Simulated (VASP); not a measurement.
# SbRh (P2_1/c) in VASP: single point with PBE

Aim: the single point of SbRh with PBE.

All numbers are computed with VASP 6.6.1; they aren't measurements. Logs are shortened: lines on timing, memory, paths and dates and some standing lists are left out, and cuts for length are marked.

## Step 1: The cell of the first run

Symmetry: P2_1/c, No. 14, monoclinic system. Conventional cell: a = 5.109 Å, b = 4.813 Å, c = 6.980 Å, α = 90.00°, β = 115.98°, γ = 90.00°. Within 4.0 Å of Rh (site symmetry 1) lie 8 Sb at 2.65 to 3.98 Å and 6 Rh at 2.98 to 3.71 Å. Within 3.7 Å of Sb (site symmetry 1) lie 6 Rh at 2.65 to 2.85 Å and 6 Sb at 3.04 to 3.62 Å.

## Step 2: Single point, PBE

File INCAR:

```
PREC = Accurate
ENCUT = 500
EDIFF = 1E-6
ISMEAR = -1
SIGMA = 0.1
LREAL = F
LASPH = T
NELM = 120
ALGO = Normal
ISIF = 2
LWAVE = F
LCHARG = F
GGA = PE
NBANDS = 50
GGA_COMPAT = F
```

File KPOINTS:

```
regular mesh
0
Gamma
  4 4 4
```

File POSCAR:

```
SbRh
1.0
    5.1070297844      0.0000000000     -0.1570970845
    0.0000000000      4.8134780425      0.0000000000
    2.2434254523      0.0000000000      6.2080070400
Rh Sb
4 4
Direct
    0.1620540845      0.8513034270      0.1551479351
    0.3379459155      0.3513034270      0.3448520649
    0.8379459155      0.1486965730      0.8448520649
    0.6620540845      0.6486965730      0.6551479351
    0.2185396638      0.8271727568      0.5539905014
    0.2814603362      0.3271727568      0.9460094986
    0.7814603362      0.1728272432      0.4460094986
    0.7185396638      0.6728272432      0.0539905014
```

Potentials or basis: VASP PAW PBE potentials, release 64 (Rh_pv, Sb).

Launch:

```bash
cat potpaw_PBE.64/Rh_pv/POTCAR potpaw_PBE.64/Sb/POTCAR > POTCAR
mpirun -np 1 vasp_std > vasp.out
```

OUTCAR:

```text
PREC = Accurate
   ENCUT = 500
   EDIFF = 1E-6
   ISMEAR = -1
   LREAL = F
   LASPH = T
   NELM = 120
   ISIF = 2
   GGA = PE

 ion  position               nearest neighbor table
   1  0.162  0.851  0.155-   6 2.65   8 2.69   5 2.74   7 2.75   8 2.84   6 2.85   2 2.98   2 2.98
                             3 3.33
   2  0.338  0.351  0.345-   5 2.65   7 2.69   6 2.74   8 2.75   7 2.84   5 2.85   1 2.98   1 2.98
                             4 3.33
   3  0.838  0.149  0.845-   8 2.65   6 2.69   7 2.74   5 2.75   6 2.84   8 2.85   4 2.98   4 2.98
                             1 3.33
   4  0.662  0.649  0.655-   7 2.65   5 2.69   8 2.74   6 2.75   5 2.84   7 2.85   3 2.98   3 2.98
                             2 3.33
   5  0.219  0.827  0.554-   2 2.65   4 2.69   1 2.74   3 2.75   4 2.84   2 2.85   7 3.04   7 3.21
                             8 3.57   8 3.57   6 3.62   6 3.62
   6  0.281  0.327  0.946-   1 2.65   3 2.69   2 2.74   4 2.75   3 2.84   1 2.85   8 3.04   8 3.21
                             7 3.57   7 3.57   5 3.62   5 3.62
   7  0.781  0.173  0.446-   4 2.65   2 2.69   3 2.74   1 2.75   2 2.84   4 2.85   5 3.04   5 3.21
                             6 3.57   6 3.57   8 3.62   8 3.62
   8  0.719  0.673  0.054-   3 2.65   1 2.69   4 2.74   2 2.75   1 2.84   3 2.85   6 3.04   6 3.21
                             5 3.57   5 3.57   7 3.62   7 3.62

  LATTYP: Found a simple monoclinic cell.
 ALAT       =     5.1094454408
 B/A-ratio  =     0.9420744576
 C/A-ratio  =     1.2919078055
 COS(beta)  =    -0.3107880456

  Lattice vectors:

 A1 = (   5.1070297844,   0.0000000000,  -0.1570970845)
 A2 = (   0.0000000000,  -4.8134780425,   0.0000000000)
 A3 = (  -2.2434254523,   0.0000000000,  -6.2080070400)

Analysis of symmetry for initial positions (statically):
=====================================================================
 Subroutine PRICEL returns:
 Original cell was already a primitive cell.

 Routine SETGRP: Setting up the symmetry group for a
 simple monoclinic supercell.

 Subroutine GETGRP returns: Found  4 space group operations
 (whereof  2 operations were pure point group operations)
 out of a pool of  4 trial point group operations.

The static configuration has the point symmetry S_2 .
 The point group associated with its full space group is C_2h.

Analysis of symmetry for dynamics (positions and initial velocities):
=====================================================================
 Subroutine PRICEL returns:
 Original cell was already a primitive cell.

 Routine SETGRP: Setting up the symmetry group for a
 simple monoclinic supercell.

 Subroutine GETGRP returns: Found  4 space group operations
 (whereof  2 operations were pure point group operations)
 out of a pool of  4 trial point group operations.

The dynamic configuration has the point symmetry S_2 .
 The point group associated with its full space group is C_2h.

 Subroutine INISYM returns: Found  4 space group operations
 (whereof  2 operations are pure point group operations),
 and found     1 'primitive' translations

----------------------------------------------------------------------------------------

                                     Primitive cell

  volume of cell :     154.3052

  direct lattice vectors                    reciprocal lattice vectors
     5.107029784  0.000000000 -0.157097085     0.193655800  0.000000000 -0.069982580
     0.000000000  4.813478042  0.000000000     0.000000000  0.207749987  0.000000000
     2.243425452  0.000000000  6.208007040     0.004900568  0.000000000  0.159311343

  length of vectors
     5.109445441  4.813478042  6.600932447     0.205912920  0.207749987  0.159386699

  position of ions in fractional coordinates (direct lattice)
     0.162054084  0.851303427  0.155147935
     0.337945916  0.351303427  0.344852065
     0.837945916  0.148696573  0.844852065
     0.662054084  0.648696573  0.655147935
     0.218539664  0.827172757  0.553990501
     0.281460336  0.327172757  0.946009499
     0.781460336  0.172827243  0.446009499
     0.718539664  0.672827243  0.053990501

  ion indices of the primitive-cell ions
   primitive index   ion index
                 1           1
                 2           2
                 3           3
                 4           4
                 5           5
                 6           6
                 7           7
                 8           8

----------------------------------------------------------------------------------------

 KPOINTS: regular mesh

Automatic generation of k-mesh.
 Grid dimensions read from file:
 generate k-points for:    4    4    4

 Generating k-lattice:

  Cartesian coordinates                     Fractional coordinates (reciprocal lattice)
     0.048413950  0.000000000 -0.017495645     0.250000000  0.000000000  0.000000000
     0.000000000  0.051937497  0.000000000     0.000000000  0.250000000  0.000000000
     0.001225142  0.000000000  0.039827836    -0.000000000  0.000000000  0.250000000

  Length of vectors
     0.051478230  0.051937497  0.039846675

  Shift w.r.t. Gamma in fractional coordinates (k-lattice)
     0.000000000  0.000000000  0.000000000

 Subroutine IBZKPT returns following result:
 ===========================================

 Found     30 irreducible k-points:

 Following reciprocal coordinates:
            Coordinates               Weight
  0.000000  0.000000  0.000000      1.000000
  0.250000  0.000000 -0.000000      2.000000
  0.500000  0.000000 -0.000000      1.000000
  0.000000  0.250000  0.000000      2.000000
  0.250000  0.250000 -0.000000      4.000000
  0.500000  0.250000 -0.000000      2.000000
[... 16 lines left out ...]
  0.250000  0.000000  0.500000      2.000000
  0.500000  0.000000  0.500000      1.000000
 [... further k-points ...]
   k-points           NKPTS =     30   k-points in BZ     NKDIM =     30   number of bands    NBANDS=     50
   number of dos      NEDOS =    301   number of ions     NIONS =      8
   total plane-waves  NPLWV =  69120
   dimension x,y,z NGX =    40 NGY =   36 NGZ =   48
   dimension x,y,z NGXF=    80 NGYF=   72 NGZF=   96
   ions per type =               4   4
   NGX,Y,Z   is equivalent  to a cutoff of  13.01, 12.43, 12.09 a.u.
   NGXF,Y,Z  is equivalent  to a cutoff of  26.03, 24.87, 24.18 a.u.
 SYSTEM =  unknown system
   PREC   = accura    normal or accurate (medium, high low for compatibility)
   ISTART =      0    job   : 0-new  1-cont  2-samecut
   ICHARG =      2    charge: 1-file 2-atom 10-const
   ISPIN  =      1    spin polarized calculation?
   LNONCOLLINEAR =      F non collinear calculations
   LSORBIT =      F    spin-orbit coupling
   LASPH  =      T    aspherical Exc in radial PAW
   ENCUT  =  500.0 eV  36.75 Ry    6.06 a.u.   9.32  8.78 12.04*2*pi/ulx,y,z
   NELM   =    120;   NELMIN=  2; NELMDL= -5     # of ELM steps
   EDIFF  = 0.1E-05   stopping-criterion for ELM
   LREAL  =      F    real-space projection
   EDIFFG = 0.1E-04   stopping-criterion for IOM
   NSW    =      0    number of steps for IOM
   IBRION =     -1    ionic relax: 0-MD 1-quasi-New 2-CG
   NFREE  =      0    steps in history (QN), initial steepest desc. (CG)
   ISIF   =      2    stress and relaxation
   ISYM   =      2    0-nonsym 1-usesym 2-fastsym
   POTIM  = 0.5000    time-step for ionic-motion
   TEBEG  =    0.0;   TEEND  =   0.0 temperature during run
   PSTRESS=    0.0 pullay stress
   NELECT =      80.0000    total number of electrons
   NUPDOWN=      -1.0000    fix difference up-down
   EMIN   =  10.00;   EMAX   =-10.00  energy-range for DOS
   EFERMI =   0.00;   METHOD = LEGACY
   ISMEAR =    -1;   SIGMA  =   0.10  broadening in eV -4-tet -1-fermi 0-gaus
   EFERMI_NEDOS =   21; number of points for ismear=-14 and -15
   IALGO  =     38    algorithm
   IMIX   =      4    mixing-type and parameters
     AMIX     =   0.40;   BMIX     =  1.00
     AMIX_MAG =   1.60;   BMIX_MAG =  1.00
  volume/ion in A,a.u.               =      19.29       130.16
  Fermi-wavevector in a.u.,A,eV,Ry     =   1.315158  2.485288 23.533189  1.729641
  Thomas-Fermi vector in A             =   2.445360
   LORBIT       =      0    0 simple, 1 ext, 2 COOP (PROOUT), +10 PAW based schemes
   GGA     = PE    functional components
   LHFCALC =     F    Hartree Fock is set to
   AEXX    =    0.0000 exact exchange contribution
   IVDW    =     0    specifies the selected vdW correction
   LEPSILON=     F    determine dielectric tensor
   LRPA    =     F    only Hartree local field effects (RPA)
 non-spin polarized calculation
  energy-cutoff  :      500.00
  volume of cell :      154.31
 maximum number of plane-waves:      3946
 NGX is ok and might be reduce to    40
   NGX = 19   NGY = 17   NGZ = 25

 number of electron      80.0000008 magnetization

 Free energy of the ion-electron system (eV)
  ---------------------------------------------------
  ext. energy  EPLUGINS =         0.00000000
  ---------------------------------------------------
  free energy    TOTEN  =       -47.88905024 eV

  energy without entropy =      -47.73536264  energy(sigma->0) =      -47.81220644

 E-fermi :  10.2340     XC(G=0): -11.7498

 val. band max:       10.2289379997   @ k =   0.5000   0.5000   0.2500
 cond. band min:      10.2994090196   @ k =   0.5000   0.5000  -0.0000
 fundamental gap:      0.0704710199
 Fermi energy:        10.2339893580

 k-point     1 :       0.0000    0.0000    0.0000
  band No.  band energies     occupation
      1     -35.9662      2.00000
      2     -35.9610      2.00000
      3     -35.9309      2.00000
      4     -35.9119      2.00000
      5     -35.8882      2.00000
      6     -35.8835      2.00000
[... 42 lines left out ...]
     49      14.1762      0.00000
     50      14.4306      0.00000

 k-point     2 :       0.2500    0.0000   -0.0000
  band No.  band energies     occupation
      1     -35.9656      2.00000
      2     -35.9619      2.00000
      3     -35.9283      2.00000
      4     -35.9152      2.00000
      5     -35.8862      2.00000
      6     -35.8827      2.00000
[... 1158 lines left out ...]
 k-point    24 :       0.5000    0.0000    0.5000
  band No.  band energies     occupation
      1     -35.9649      2.00000
      2     -35.9626      2.00000
      3     -35.9291      2.00000
      4     -35.9135      2.00000
      5     -35.8891      2.00000
      6     -35.8827      2.00000
[... 42 lines left out ...]
     49      14.7068      0.00000
     50      15.5389      0.00000

 [... further k-points ...]

------------------------ aborting loop because EDIFF is reached ----------------------------------------

  FORCE on cell =-STRESS in cart. coord.  units (eV):
  Direction    XX          YY          ZZ          XY          YZ          ZX
  --------------------------------------------------------------------------------------
  -------------------------------------------------------------------------------------
  Total       -0.1977047     -0.2388146     -0.2431438      0.0000000      0.0000000     -0.0143917
  in kB       -2.0528016     -2.4796525     -2.5246034      0.0000000      0.0000000     -0.1494311
  external PRESSURE =      -2.3523525 kB  Pullay stress =       0.0000000 kB

 VOLUME and BASIS-vectors are now :
 -----------------------------------------------------------------------------
  energy-cutoff  :      500.00
  volume of cell :      154.31
      direct lattice vectors                 reciprocal lattice vectors
     5.107029784  0.000000000 -0.157097085     0.193655800  0.000000000 -0.069982580
     0.000000000  4.813478042  0.000000000     0.000000000  0.207749987  0.000000000
     2.243425452  0.000000000  6.208007040     0.004900568  0.000000000  0.159311343

 POSITION                                       TOTAL-FORCE (eV/Angst)
 -----------------------------------------------------------------------------------
      1.17568      4.09773      0.93770        -0.004377      0.009222      0.002999
      2.49955      1.69099      2.08775         0.004377      0.009222     -0.002999
      6.17478      0.71575      5.11321         0.004377     -0.009222     -0.002999
      4.85091      3.12249      3.96316        -0.004377     -0.009222      0.002999
      2.35892      3.98158      3.40484         0.005254     -0.007751     -0.004251
      3.55973      1.57484      5.82862        -0.005254     -0.007751      0.004251
      4.99153      0.83190      2.64606        -0.005254      0.007751      0.004251
      3.79073      3.23864      0.22229         0.005254      0.007751     -0.004251
 -----------------------------------------------------------------------------------
    total drift:                                0.000000     -0.000000      0.000000

  FREE ENERGIE OF THE ION-ELECTRON SYSTEM (eV)
  ---------------------------------------------------
  free  energy   TOTEN  =       -47.8890502381 eV

  energy  without entropy=      -47.7353626446  energy(sigma->0) =      -47.81220644
```

Wall time 3.1 min (1 thread of Intel Xeon (Emerald Rapids), shared host); peak memory 0.34 GiB.

What came out:

* Free energy: -47.8891 eV
* Pressure: -0.2 GPa
* Largest force: 0.011 eV/Å
* Band gap on the k mesh: zero (bands 40 and 41 overlap by 0.95 eV)

Forces in eV/Å, atoms in the order of the input:
```
Rh  -0.004  0.009  0.003
Rh   0.004  0.009 -0.003
Rh   0.004 -0.009 -0.003
Rh  -0.004 -0.009  0.003
Sb   0.005 -0.008 -0.004
Sb  -0.005 -0.008  0.004
Sb  -0.005  0.008  0.004
Sb   0.005  0.008 -0.004
```

Caveat: spin-orbit coupling is left out, which moves the levels of the heavy elements.

The gap in the log of VASP goes by the Fermi energy; the results here count the filled bands.